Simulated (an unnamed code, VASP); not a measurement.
**Cross-check of ZrMnS2Cl2 (1T-MnCl2 under 1T-ZrS2, AA) between VASP and the unnamed code**

Wanted: the spread between two codes on one cell, functional and k mesh.

Program: the unnamed code. Level of theory: plane waves, with VASP 6.6.1 beside it; single point at PBE with D3(BJ). Results are calculated unless marked as measured.

## (1) The structure

The cell holds 6 atoms: 2 Cl, 1 Mn, 2 S and 1 Zr. Cell: a = 3.647 Å, b = 3.647 Å, c = 26.160 Å, α = 90.0°, β = 90.0°, γ = 120.0°. Vacuum lies along c.

## (2) the unnamed code: single point, PBE with D3(BJ)

The unnamed code runs on its default PAW (the set named soft_2) files.

A single point gives forces, pressure and levels at one fixed geometry, so differences don't come from the geometry; what else differs is listed under the comparison.

Input file input.yaml:

```yaml
crystal:
  lattice:
    - [3.6473705875, 0.0, 0.0]
    - [-1.8236852937, 3.1587155857, 0.0]
    - [0.0, 0.0, 26.1595386706]
  atoms:
    - { symbol: Cl, position: [0.6666666667, 0.3333333333, 0.3250157519], spin: 0.6 }
    - { symbol: Cl, position: [0.3333333333, 0.6666666667, 0.4318540186], spin: 0.6 }
    - { symbol: Mn, position: [0.0, 0.0, 0.3786705695], spin: 4.0 }
    - { symbol: S, position: [0.6666666667, 0.3333333333, 0.5430562207], spin: 0.6 }
    - { symbol: S, position: [0.3333333333, 0.6666666667, 0.6543956123], spin: 0.6 }
    - { symbol: Zr, position: [0.0, 0.0, 0.5986540074], spin: 0.6 }
hamiltonian:
  xc: pbe
  pseudopotentials: { kind: paw }
  dispersion: d3bj
magnetization:
  spin_polarized: true
kpoints:
  mp_grid: { grid: [12, 12, 1] }
scf:
  occupations: { method: fermi_dirac, width: 0.05 }
  n_extra_bands: 10
efield:
  axis: 3
  dipole_correction: true
  ramp_width: 0.04
output:
  forces: true
  eigenvalues: true
```

Started as:

```bash
$ dft run input.yaml --threads 4 --pin off --max-ram 9216MiB --backend cpu --events-out ev --progress --plain --runs-dir out
```

Numbers of over 12 decimals in the logs are rounded to 6 here.

The program printed:

```text
scf.n_extra_bands = 10 over 27 filled bands (N_el = 53.0): the run solves 37 bands
Engine: dft, x86_64-unknown-linux-gnu
Pseudopotentials: kind: paw
Pseudopotential: Cl, paw, valence charge 7, recommended cutoff 420 eV (normal), Cl.paw
Pseudopotential: Mn, paw, valence charge 15, recommended cutoff 420 eV (normal), Mn.paw
Pseudopotential: S, paw, valence charge 6, recommended cutoff 420 eV (normal), S.paw
Pseudopotential: Zr, paw, valence charge 12, recommended cutoff 420 eV (normal), Zr.paw
Functional definition: PBE
  parameter kappa = 0.804
  parameter beta = 0.066725
  exchange = pbe_x(kappa = kappa, mu = beta*pi^2/3)
  correlation = pbe_c(beta = beta)
Crystal: 6 atoms, lattice volume = 301.384 Å³
Basis set: ecut = 420 eV, 5763 PW (Γ), exchange–correlation on 50×50×360 points (8 copies of the dense FFT grid, shifted against one another)
Bands: 37, of which v1, the nominal top of the filled ones, is band 27 counted from 1 (26 counted from 0)
Symmetry: 6 space group operations
k-points: 19 of 144 (time reversal used)
Non-local potential: Cl, projectors of the file, l = 0: 2, l = 1: 2, l = 2: 2
Non-local potential: Mn, projectors of the file, l = 0: 3, l = 1: 2, l = 2: 3, l = 3: 1
Non-local potential: S, projectors of the file, l = 0: 2, l = 1: 2, l = 2: 2
Non-local potential: Zr, projectors of the file, l = 0: 3, l = 1: 2, l = 2: 2, l = 3: 2
PAW form: soft (Blöchl's): semilocal exchange-correlation on the pseudo side does not see the compensation charge
PAW one-centre angular grid: Cl, 110 points (default); XC on 64 Gauss nodes
PAW one-centre angular grid: Mn, 590 points (default); XC on 64 Gauss nodes
PAW one-centre angular grid: S, 110 points (default); XC on 64 Gauss nodes
PAW one-centre angular grid: Zr, 590 points (default); XC on 64 Gauss nodes
Starting moments: Σ|m| = 7 μB on 6 of 6 sites
Initial wavefunctions: pseudopotential atomic-orbital guess
Functional: x = pbe(κ = 0.804, μ = 0.219515), c = pbe(β = 0.066725)
SCF iter   1: F=—  HF=-12052.468339 eV  |F-HF|=—  |Δ(HF+E_count)|=         —  Δρ=2.62e-2 (↑2.62e-2 ↓2.18e-2)  dr2=2.55e0  dr2_m=1.23e0  M=4.998 μB ∫|m|=5.022 μB  β_m=1.00  ethr=3.10e-3  p=-0.000 e·Å  D=-1.16e-7 V/Å  ΔV_dip=0.00 eV  dr2_dipole=3.69e-2  V_vac-E_F(+/−)=5.88/5.88 eV  ⟨swp⟩=9.5  Hψ=6852  notcnv=0  defer=5
Mixer restart at iter 1: flushing history
efield: sawtooth ramp at fractional position 0.9697 (placed from the atoms, in the widest stretch of the axis that holds none; the zero of the levels goes with the place), width 0.0400; the density the first Hamiltonian is built on has a dipole p = -0.000 e·Å; the dipole correction subtracts the counter field D = -1.16e-7 V/Å, which shifts the + side's vacuum level by +0.00 eV against the − side's; the planar-averaged density in the ramp window peaks in size at 2.1e-7 e/Å³
preconditioner: auto → LDOS  [metal: Δε(μ)=0.041 eV  Ē_g=9.095 eV  σ=0.050 eV  W_gap=0.20  n_scr=34 (ndim 8)  ℏωp=13.0 eV  f_vac=0.544  D(μ)=0.98/eV (n_scr^D=6)]
spin=Collinear: LDOS preconditioning applied to the charge; magnetization (m = ρ↑ − ρ↓) channel mixes plain (no charge-response kernel on spin).
SCF iter   2: F=—  HF=-12053.734093 eV  |F-HF|=—  |Δ(HF+E_count)|=    1.27e0  Δρ=7.02e-3 (↑6.59e-3 ↓7.02e-3)  dr2=6.05e-1  dr2_m=1.90e-3  M=4.986 μB ∫|m|=5.064 μB  β_m=1.00  ethr=3.10e-3  p=0.024 e·Å  D=1.43e-2 V/Å  ΔV_dip=-0.37 eV  dr2_dipole=1.73e-2  V_vac-E_F(+/−)=5.27/5.64 eV  ⟨swp⟩=2.2  Hψ=2467  notcnv=0  defer=124  κ⁻¹=1.0e0(r=1)
preconditioner: auto → Resta (q_TF=auto, 2.042 Å⁻¹)  ε∞=3.0  [insulator: Δε(μ)=0.191 eV  Ē_g=9.096 eV  σ=0.050 eV  W_gap=0.73  n_scr=34 (ndim 8)  ℏωp=13.0 eV  f_vac=0.547  D(μ)=0.28/eV (n_scr^D=2)  ε∞_Penn≈3.0  vacuum switching on, ρ_ref=6.0e-3 e/Å³]
spin=Collinear: Resta preconditioning applied to the charge; magnetization (m = ρ↑ − ρ↓) channel mixes plain (no charge-response kernel on spin).
density mixer auto → broyden: gapped, with many states about μ (density of states about μ 0.49 of a free-electron gas's, 34 screened modes)
SCF iter   3: F=—  HF=-12054.608386 eV  |F-HF|=—  |Δ(HF+E_count)|=   8.74e-1  Δρ=4.26e-3 (↑4.26e-3 ↓4.25e-3)  dr2=2.07e-1  dr2_m=2.41e-4  M=5.000 μB ∫|m|=5.060 μB  β_m=1.00  ethr=1.14e-3  p=0.010 e·Å  D=5.81e-3 V/Å  ΔV_dip=-0.15 eV  dr2_dipole=2.00e-3  V_vac-E_F(+/−)=5.40/5.55 eV  ⟨swp⟩=2.0  Hψ=2148  notcnv=0  defer=124  κ⁻¹=4.6e-2(r=2)
SCF iter   4: F=—  HF=-12055.105294 eV  |F-HF|=—  |Δ(HF+E_count)|=   4.97e-1  Δρ=2.32e-3 (↑2.32e-3 ↓2.16e-3)  dr2=5.80e-2  dr2_m=1.75e-4  M=5.000 μB ∫|m|=5.020 μB  β_m=1.00  ethr=3.91e-4  p=-0.000 e·Å  D=-9.12e-5 V/Å  ΔV_dip=0.00 eV  dr2_dipole=5.32e-5  V_vac-E_F(+/−)=5.61/5.61 eV  ⟨swp⟩=3.1  Hψ=2649  notcnv=0  defer=126  κ⁻¹=5.4e-3(r=3)
SCF iter   5: F=—  HF=-12055.185583 eV  |F-HF|=—  |Δ(HF+E_count)|=   8.03e-2  Δρ=6.64e-4 (↑6.64e-4 ↓5.79e-4)  dr2=3.36e-3  dr2_m=3.23e-5  M=5.000 μB ∫|m|=5.013 μB  β_m=1.00  ethr=1.09e-4  p=-0.006 e·Å  D=-3.57e-3 V/Å  ΔV_dip=0.09 eV  dr2_dipole=1.67e-5  V_vac-E_F(+/−)=5.85/5.75 eV  ⟨swp⟩=3.1  Hψ=2711  notcnv=0  defer=126  κ⁻¹=2.3e-4(r=4)
SCF iter   6: F=—  HF=-12055.191002 eV  |F-HF|=—  |Δ(HF+E_count)|=   5.42e-3  Δρ=3.27e-4 (↑3.27e-4 ↓3.17e-4)  dr2=8.42e-4  dr2_m=2.13e-5  M=5.000 μB ∫|m|=5.002 μB  β_m=1.00  ethr=6.33e-6  p=-0.005 e·Å  D=-3.04e-3 V/Å  ΔV_dip=0.08 eV  dr2_dipole=4.60e-7  V_vac-E_F(+/−)=5.83/5.75 eV  ⟨swp⟩=2.0  Hψ=2011  notcnv=0  defer=126  κ⁻¹=1.4e-4(r=5)
SCF iter   7: F=—  HF=-12055.192633 eV  |F-HF|=—  |Δ(HF+E_count)|=   1.63e-3  Δρ=1.55e-4 (↑1.36e-4 ↓1.55e-4)  dr2=1.94e-4  dr2_m=1.98e-6  M=5.000 μB ∫|m|=5.000 μB  β_m=1.00  ethr=1.59e-6  p=-0.005 e·Å  D=-3.00e-3 V/Å  ΔV_dip=0.08 eV  dr2_dipole=1.51e-6  V_vac-E_F(+/−)=5.82/5.74 eV  ⟨swp⟩=2.2  Hψ=2036  notcnv=0  defer=126  κ⁻¹=4.9e-5(r=6)
SCF iter   8: F=—  HF=-12055.193194 eV  |F-HF|=—  |Δ(HF+E_count)|=   5.61e-4  Δρ=5.49e-5 (↑4.62e-5 ↓5.49e-5)  dr2=3.15e-5  dr2_m=4.31e-7  M=5.000 μB ∫|m|=5.001 μB  β_m=1.00  ethr=3.66e-7  p=-0.005 e·Å  D=-3.09e-3 V/Å  ΔV_dip=0.08 eV  dr2_dipole=1.50e-6  V_vac-E_F(+/−)=5.82/5.74 eV  ⟨swp⟩=2.0  Hψ=2261  notcnv=0  defer=126  κ⁻¹=4.9e-6(r=7)
SCF iter   9: F=—  HF=-12055.193209 eV  |F-HF|=—  |Δ(HF+E_count)|=   1.56e-5  Δρ=3.35e-5 (↑3.20e-5 ↓3.35e-5)  dr2=1.12e-5  dr2_m=1.93e-7  M=5.000 μB ∫|m|=5.001 μB  β_m=1.00  ethr=5.94e-8  p=-0.005 e·Å  D=-3.25e-3 V/Å  ΔV_dip=0.09 eV  dr2_dipole=2.84e-7  V_vac-E_F(+/−)=5.82/5.73 eV  ⟨swp⟩=2.0  Hψ=1828  notcnv=0  defer=126  κ⁻¹=8.3e-7(r=8)
SCF iter  10: F=—  HF=-12055.193216 eV  |F-HF|=—  |Δ(HF+E_count)|=   6.27e-6  Δρ=8.69e-6 (↑7.11e-6 ↓8.69e-6)  dr2=6.78e-7  dr2_m=5.76e-8  M=5.000 μB ∫|m|=5.000 μB  β_m=1.00  ethr=2.11e-8  p=-0.006 e·Å  D=-3.46e-3 V/Å  ΔV_dip=0.09 eV  dr2_dipole=6.01e-8  V_vac-E_F(+/−)=5.82/5.73 eV  ⟨swp⟩=2.0  Hψ=2028  notcnv=0  defer=126  κ⁻¹=7.2e-7(r=8)
SCF iter  11: F=—  HF=-12055.193216 eV  |F-HF|=—  |Δ(HF+E_count)|=   5.61e-8  Δρ=4.98e-6 (↑4.21e-6 ↓4.98e-6)  dr2=1.90e-7  dr2_m=1.19e-8  M=5.000 μB ∫|m|=5.000 μB  β_m=1.00  ethr=1.28e-9  p=-0.006 e·Å  D=-3.43e-3 V/Å  ΔV_dip=0.09 eV  dr2_dipole=1.65e-9  V_vac-E_F(+/−)=5.82/5.73 eV  ⟨swp⟩=2.0  Hψ=1980  notcnv=0  defer=126  κ⁻¹=4.8e-7(r=8)
SCF iter  12: F=—  HF=-12055.193216 eV  |F-HF|=—  |Δ(HF+E_count)|=   2.48e-8  Δρ=2.50e-6 (↑2.30e-6 ↓2.50e-6)  dr2=5.75e-8  dr2_m=5.18e-10  M=5.000 μB ∫|m|=5.000 μB  β_m=1.00  ethr=3.59e-10  p=-0.006 e·Å  D=-3.42e-3 V/Å  ΔV_dip=0.09 eV  dr2_dipole=3.10e-10  V_vac-E_F(+/−)=5.82/5.73 eV  ⟨swp⟩=2.0  Hψ=1997  notcnv=0  defer=126  κ⁻¹=2.8e-7(r=8)
SCF iter  13: F=-12055.193216 eV  HF=-12055.193216 eV  |F-HF|=5.97e-9  |Δ(HF+E_count)|=   6.89e-8  Δρ=1.35e-6 (↑1.01e-6 ↓1.35e-6)  dr2=9.38e-9  dr2_m=1.87e-9  M=5.000 μB ∫|m|=5.000 μB  ethr=1.09e-10  p=-0.006 e·Å  D=-3.42e-3 V/Å  ΔV_dip=0.09 eV  dr2_dipole=2.97e-10  V_vac-E_F(+/−)=5.82/5.73 eV  ⟨swp⟩=13.3  Hψ=6604  notcnv=0
SCF 1 converged in 13 iterations: F = -12055.193216 eV  dr2 = 9.38e-9
  greatest PAW one-centre occupation: 1.004 electrons in one spin orbital (limit 2), on the Mn atom at site 2 (counted from 0), in its partial waves of l = 1
this state was not tested for a lower state beside it, because the mixer in use, unlike msr1, does not test its closes by its own steps (another_mixer; see scf.mixing.algorithm and scf.lower_state_search)
SCF converged after 13 iterations
Magnetization: 5.0000 μB (29.0000 up, 24.0000 down)
Absolute magnetization: 5.0005 μB (∫|ρ↑−ρ↓|, with the PAW one-centre terms)
Spin contamination: 0.0060 ħ² per cell (⟨S²⟩ above its minimum at these occupations)
Per-site moments (μB) at R_I (Å): [(0.120490, 1.043918), (0.119925, 1.041105), (4.358022, 1.041105), (0.00062282, 1.055690), (0.000515623, 1.056573), (0.0018233, 1.055690)]
Free energy (F): -12055.193216 eV
Harris-Foulkes:  -12055.193216 eV  (|F-HF|=5.97e-9)
Internal energy: -12055.193212 eV  (E = F + TS)
E sigma→0 (E₀):  -12055.193214 eV
Entropy (-TS):   -0.000004 eV (-0.001 meV/atom)
Fermi energy:    -0.218291 eV
Dipole field:    D = -0.003443 V/Å  (p = -0.005735 e·Å, saw-weighted, corrected)
Work function:   Φ+ = 5.8227 eV   Φ− = 5.7326 eV
Levels:          The Fermi level and band energies are counted from a zero that moves with the ramp; work functions are not
--- Per-component energies (eV) ---
  E_band       = -922.141577
  E_kinetic    = 1167.996275
  E_local      = -38666.730912  (includes V_loc(G=0)·N_el)
  E_nonlocal   = 446.143824
  E_hartree    = 18638.313677
  E_xc         = -681.484097
  E_vxc        = -752.021431  (∫ρ·V_xc dr)
  E_paw        = -6780.741898  (= ΣΔE_a)
  E_vpaw       = -394.104493  (= ΣTr[D̂ρ^β])
  E_aug_tail   = 0.000195  (compensation charges beyond the density's cutoff)
  E_efield     = 0.000010  (sawtooth field / dipole correction)
  E_vefield    = -0.054718  (∫n·V_field dr)
  E_ewald      = 13822.859029
  E_disp       = -1.549316  (pairwise vdW)
  E_smearing   = -0.000004  (= −TS)
  E_closure    = -0.000000  (closes the sum)
  Σ components = -12055.193216   (vs F -12055.193216, Δ=0.00e0)
--- Forces (eV/Å), atoms counted from 1 ---
  atom   1  Cl     0.00000000     0.00000000    -0.00971065
  atom   2  Cl     0.00000000     0.00000000    -0.00854359
  atom   3  Mn    -0.00000000     0.00000000    -0.00463364
  atom   4  S      0.00000000    -0.00000000     0.00745279
  atom   5  S     -0.00000000     0.00000000     0.00916482
  atom   6  Zr     0.00000000    -0.00000000     0.00626848
  max |Σ_I F_I| component: 1.78e-6 eV/Å
--- Band table (eV; the first three rows and the last of 38) ---
  k-point 0 ↑: bands = [... 23 lower, -2.4163, -1.5433, -0.8391, -0.8391, -0.7362, -0.7362, 0.8701, 0.8701, ... 6 higher]
  k-point 1 ↑: bands = [... 23 lower, -2.3081, -1.4261, -1.2894, -1.0359, -0.8668, -0.7744, 0.9383, 1.1205, ... 6 higher]
  k-point 2 ↑: bands = [... 23 lower, -2.2472, -2.1683, -1.4010, -1.3383, -0.9972, -0.8386, 0.8713, 1.6086, ... 6 higher]
  k-point 18 ↓: bands = [... 23 lower, -2.4018, 1.5478, 1.6330, 1.7303, 1.7316, 2.2851, 2.3506, 2.4520, ... 6 higher]
```

Wall time 9 s (4 threads of Intel Xeon Platinum 8559C (Emerald Rapids), shared host); peak memory 0.92 GiB; 33 s of CPU time.

In the SCF lines HF is the Harris–Foulkes energy and dr2 the Hartree energy of the density residual, in eV; the loop may stop once dr2 is under the threshold and the program's other checks hold. Hψ counts applications of the Hamiltonian.

(Part 1 of 2 ends here.)

[Lines on the potential files, build, host, timing and source positions are cut from VASP's logs without a mark.]

[Logs are printed without paths, hosts, clocks, repeated set-up lines and the standing remarks that a program may print on its own settings, such as how far it seeks lower states.]

[Hosts, paths, dates, database ids (printed as entryN), source tags and the programs' standing remarks are cut or masked in the printed files.]
